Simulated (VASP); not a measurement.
# CS₂: screened Coulomb integrals of an active space by constrained RPA, by functional

CS₂, molecule in box, 3 atoms in the cell.

| Functional | Screened Coulomb integral, mean over all pairs of target states (eV) | Bare Coulomb integral, mean over all pairs (eV) |
|---|---|---|
| PBE | 6.95 | 8.33 |
| LDA | 6.95 | 8.34 |
| r2SCAN | 7.10 | 8.39 |
| PBE0 | 7.05 | 8.24 |

Limits: bands 7 and 8 have equal energies; bands 9 and 10 have equal energies, and equal levels are mixed arbitrarily, so single integrals with them aren't fixed.

## Input of the first row

INCAR.step1:
```
SYSTEM = CS2
ENCUT    = 420            ! plane-wave cutoff, eV
PREC     = Accurate       ! precision mode
ISMEAR   = -1             ! smearing method
SIGMA    = 0.02           ! smearing width, eV
LASPH    = .True.         ! aspherical terms in the spheres
EDIFF    = 1E-7           ! SCF threshold, eV
GGA      = PE             ! functional
ALGO     = Normal         ! electronic algorithm
NELM     = 150            ! most SCF steps
LWAVE    = .True.         ! write WAVECAR
LCHARG   = .False.        ! write CHGCAR
```

INCAR.step2, as INCAR.step1 but for:
```
- NELM = 150
+ NELM = 40
+ NELMIN = 12
+ NBANDS = 351
+ LOPTICS = .True.
```

INCAR.step3:
```
SYSTEM = CS2
ENCUT    = 420            ! plane-wave cutoff, eV
PREC     = Accurate       ! precision mode
ISMEAR   = -1             ! smearing method
SIGMA    = 0.02           ! smearing width, eV
LASPH    = .True.         ! aspherical terms in the spheres
GGA      = PE             ! functional
ALGO     = CRPA           ! electronic algorithm
NBANDS   = 352            ! bands
ENCUTGW  = 80             ! cutoff of the response function
PRECFOCK = Fast         
LOCALIZED_BASIS= BLOCH        
LWAVE    = .False.        ! write WAVECAR
LCHARG   = .False.        ! write CHGCAR
NCRPA_BANDS= 7 8 9 10     
NTARGET_STATES= 7 8 9 10      
```

KPOINTS:
```
k-points
0
Gamma
  1 1 1
```

POSCAR:
```
CS2
1.0
   11.7100000000      0.0000000000      0.0000000000
    0.0000000000      9.3100000000      0.0000000000
    0.0000000000      0.0000000000     10.4600000000
S C
2 1
Direct
    0.6158838600      0.4832438200      0.5697036300
    0.3841161400      0.5167561800      0.4302963700
    0.4999999900      0.5000000000      0.5000000000
```

Commands (each step's output is kept before the next begins):
```
cat potpaw_PBE.64/S_GW/POTCAR potpaw_PBE.64/C_GW/POTCAR > POTCAR
cp INCAR.step1 INCAR
mpirun -np 8 vasp_std > vasp.out
cp INCAR.step2 INCAR
mpirun -np 8 vasp_std > vasp.out
cp INCAR.step3 INCAR
mpirun -np 8 vasp_std > vasp.out
```

Changes of the last row against the first:
```
(all steps)
+ LHFCALC = True
+ AEXX = 0.25
```

VASP 6.6.1 took 76 s on 8 cores (Intel Xeon Platinum 8488C (Sapphire Rapids)), a shared host.
